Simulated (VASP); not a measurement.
Band gaps of CdF₂ (fluorite) from VASP (PAW), without and with spin-orbit coupling. Semilocal levels are at their own relaxed cell, hybrids and mBJ at PBE's; 0.00 means no gap at that level.

The cell of the LDA run:

```xyz
3
Lattice="0.0000 2.6577 2.6577 2.6577 0.0000 2.6577 2.6577 2.6577 0.0000" Properties=species:S:1:pos:R:3 pbc="T T T"
Cd     0.0000     0.0000     0.0000
F      1.3289     1.3289     1.3289
F      3.9866     3.9866     3.9866
```

| level | gap without SOC (eV) | gap with SOC (eV) | shift (eV) |
|---|---|---|---|
| LDA | 2.94 | ? | ? |
| PBE | 2.86 | 2.86 | +0.00 |
| PBEsol | 2.88 | 2.88 | +0.00 |
| r2SCAN | 3.72 | ? | ? |

Q: Complete the blanks.

A: 
- r2SCAN, gap with SOC (eV): 3.72
- r2SCAN, shift (eV): +0.00
- LDA, gap with SOC (eV): 2.94
- LDA, shift (eV): +0.00

Only levels that ran to the end are used. Left out are those held back, those with too coarse a band path, GW runs whose mesh misses a band edge, hybrids' fits of cells that aren't cubic and levels without matching references; a question may draw on a part of the rest.

The compound is CdF2 in the fluorite structure.
